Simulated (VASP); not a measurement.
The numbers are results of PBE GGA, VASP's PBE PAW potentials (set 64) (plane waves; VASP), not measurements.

The input files of a VASP run:

**KPOINTS**
```
Automatic mesh
0
Gamma
1 3 3
0 0 0
```

### INCAR
```
! general
SYSTEM =GeSe
PREC   =Accurate
ENCUT  =300
LREAL  =F
LASPH  =T

! electronic loop
EDIFF  =1E-6
NELM   =100
ALGO   =Normal
LMAXMIX=4

! smearing
ISMEAR =0
SIGMA  =0.01

! functional
GGA    =PE

! ions
ISIF   =2

! output
LWAVE  =F
LCHARG =F
```

**POSCAR**
```
GeSe
1
   11.1412180000     0.0000000000     0.0000000000
    0.0000000000     3.7485610000     0.0000000000
    0.0000000000     0.0000000000     4.6167840000
Ge Se
4 4
Direct
  0.1291000000   0.2500000000   0.1190000000
  0.8709000000   0.7500000000   0.8810000000
  0.3709000000   0.7500000000   0.6190000000
  0.6291000000   0.2500000000   0.3810000000
  0.8492800000   0.2500000000   0.5154700000
  0.1507200000   0.7500000000   0.4845300000
  0.6507200000   0.7500000000   0.0154700000
  0.3492800000   0.2500000000   0.9845300000
```

POTCAR, in this order: Ge_d Se (PBE.64 set). Program: vasp_std.

Output of the run:

OUTCAR:
```
 ion  position               nearest neighbor table
   1  0.129  0.250  0.119-   8 2.53   6 2.53   6 2.53
   2  0.871  0.750  0.881-   7 2.53   5 2.53   5 2.53
   3  0.371  0.750  0.619-   6 2.53   8 2.53   8 2.53
   4  0.629  0.250  0.381-   5 2.53   7 2.53   7 2.53
   5  0.849  0.250  0.515-   4 2.53   2 2.53   2 2.53
   6  0.151  0.750  0.485-   3 2.53   1 2.53   1 2.53
   7  0.651  0.750  0.015-   2 2.53   4 2.53   4 2.53
   8  0.349  0.250  0.985-   1 2.53   3 2.53   3 2.53
  LATTYP: Found a simple orthorhombic cell.
 ALAT       =     3.7485610000
 B/A-ratio  =     1.2316150117
 C/A-ratio  =     2.9721319728
 Subroutine PRICEL returns:
 Original cell was already a primitive cell.
 Subroutine GETGRP returns: Found  8 space group operations
The static configuration has the point symmetry S_2 .
 The point group associated with its full space group is D_2h.
The dynamic configuration has the point symmetry S_2 .
 Subroutine INISYM returns: Found  8 space group operations
 Subroutine IBZKPT returns following result:
 Found      4 irreducible k-points:

 Following reciprocal coordinates:
            Coordinates               Weight
  0.000000  0.000000  0.000000      1.000000
  0.000000  0.333333  0.000000      2.000000
  0.000000  0.000000  0.333333      2.000000
  0.000000  0.333333  0.333333      4.000000
   k-points           NKPTS =      4   k-points in BZ     NKDIM =      4   number of bands    NBANDS=     48
   number of dos      NEDOS =    301   number of ions     NIONS =      8
   total plane-waves  NPLWV =  43008
   dimension x,y,z NGX =    64 NGY =   24 NGZ =   28
   dimension x,y,z NGXF=   128 NGYF=   48 NGZF=   56
   ions per type =               4   4
   PREC   = accura    normal or accurate (medium, high low for compatibility)
   ISTART =      0    job   : 0-new  1-cont  2-samecut
   ICHARG =      2    charge: 1-file 2-atom 10-const
   ISPIN  =      1    spin polarized calculation?
   LNONCOLLINEAR =      F non collinear calculations
...
```

File OSZICAR:
```
       N       E                     dE             d eps       ncg     rms          rms(c)
DAV:   1     0.747114590704E+03    0.74711E+03   -0.28103E+04   464   0.253E+03
DAV:   2     0.102580047011E+03   -0.64453E+03   -0.62351E+03   384   0.731E+02
DAV:   3    -0.255742420661E+02   -0.12815E+03   -0.12373E+03   464   0.184E+02
DAV:   4    -0.333459871841E+02   -0.77717E+01   -0.77062E+01   440   0.530E+01
DAV:   5    -0.335855046741E+02   -0.23952E+00   -0.23918E+00   456   0.882E+00    0.724E+00
DAV:   6    -0.332047117541E+02    0.38079E+00   -0.73758E-01   528   0.417E+00    0.456E+00
DAV:   7    -0.331850719000E+02    0.19640E-01   -0.33944E-01   480   0.207E+00    0.112E+00
DAV:   8    -0.331822263898E+02    0.28455E-02   -0.34241E-02   496   0.126E+00    0.240E-01
DAV:   9    -0.331828504160E+02   -0.62403E-03   -0.50158E-03   424   0.444E-01    0.856E-02
DAV:  10    -0.331829374660E+02   -0.87050E-04   -0.44067E-04   504   0.102E-01    0.381E-02
DAV:  11    -0.331829847887E+02   -0.47323E-04   -0.84052E-05   496   0.683E-02    0.108E-02
DAV:  12    -0.331829854165E+02   -0.62778E-06   -0.93066E-06   408   0.183E-02
   1 F= -.33182985E+02 E0= -.33182985E+02  d E =-.906711E-60
```

### OUTCAR
```
------------------------ aborting loop because EDIFF is reached ----------------------------------------
  FORCE on cell =-STRESS in cart. coord.  units (eV):
  Direction    XX          YY          ZZ          XY          YZ          ZX
  --------------------------------------------------------------------------------------
  Total        3.9752773      7.2537512      2.0993810      0.0000000      0.0000000      0.0000000
  in kB       33.0324811     60.2748900     17.4447614      0.0000000      0.0000000      0.0000000
  external PRESSURE =      36.9173775 kB  Pullay stress =       0.0000000 kB
  volume of cell :      192.81
      direct lattice vectors                 reciprocal lattice vectors
    11.141218000  0.000000000  0.000000000     0.089756793  0.000000000  0.000000000
     0.000000000  3.748561000  0.000000000     0.000000000  0.266769035  0.000000000
     0.000000000  0.000000000  4.616784000     0.000000000  0.000000000  0.216600993
  FREE ENERGIE OF THE ION-ELECTRON SYSTEM (eV)
  ---------------------------------------------------
  free  energy   TOTEN  =       -33.1829854165 eV

  energy  without entropy=      -33.1829854165  energy(sigma->0) =      -33.18298542
```
(Selected blocks of OUTCAR.)

OUTCAR:
```
 val. band max:        4.0629535638   @ k =   0.0000   0.0000   0.0000

 cond. band min:       4.8218950304   @ k =   0.0000   0.0000   0.0000


 Fermi energy:         4.1773556080

 k-point     1 :       0.0000    0.0000    0.0000
  band No.  band energies     occupation
      1     -20.5777      2.00000
      2     -20.5764      2.00000
      3     -20.5737      2.00000
      4     -20.5729      2.00000
      5     -20.5717      2.00000
      6     -20.5713      2.00000
      7     -20.5707      2.00000
      8     -20.5706      2.00000
      9     -20.5481      2.00000
     10     -20.5478      2.00000
     11     -20.5417      2.00000
     12     -20.5413      2.00000
     13     -20.5305      2.00000
     14     -20.5267      2.00000
     15     -20.5238      2.00000
     16     -20.5209      2.00000
     17     -20.5202      2.00000
     18     -20.5193      2.00000
     19     -20.5161      2.00000
     20     -20.5159      2.00000
     21     -10.5971      2.00000
     22     -10.3457      2.00000
     23      -9.1635      2.00000
     24      -8.7607      2.00000
     25      -4.2633      2.00000
     26      -3.8499      2.00000
     27      -1.8243      2.00000
     28      -1.4781      2.00000
     29      -1.3086      2.00000
     30      -0.0210      2.00000
     31       0.1001      2.00000
     32       0.4338      2.00000
     33       0.8492      2.00000
     34       1.1403      2.00000
     35       2.0083      2.00000
     36       2.1578      2.00000
     37       2.5940      2.00000
     38       2.9871      2.00000
     39       3.1327      2.00000
     40       4.0630      2.00000
     41       4.8219      0.00000
     42       6.2719      0.00000
     43       6.4680      0.00000
     44       6.6318      0.00000
     45       6.8304      0.00000
     46       6.8837      0.00000
     47       7.5593      0.00000
     48       8.0213      0.00000

 k-point     2 :       0.0000    0.3333    0.0000
  band No.  band energies     occupation
...
```

At this cut-off the stress carries a Pulay error, which pulls relaxed volumes low.

The structure comes from a computed database's GeSe entry; how it stands against other phases isn't given here. The cell was not relaxed at this level, and its volume differs by -5.9 % from the start's. The k-mesh is coarse (spacing up to 0.56 per Å, 2π included), so the numbers may not be converged in it.
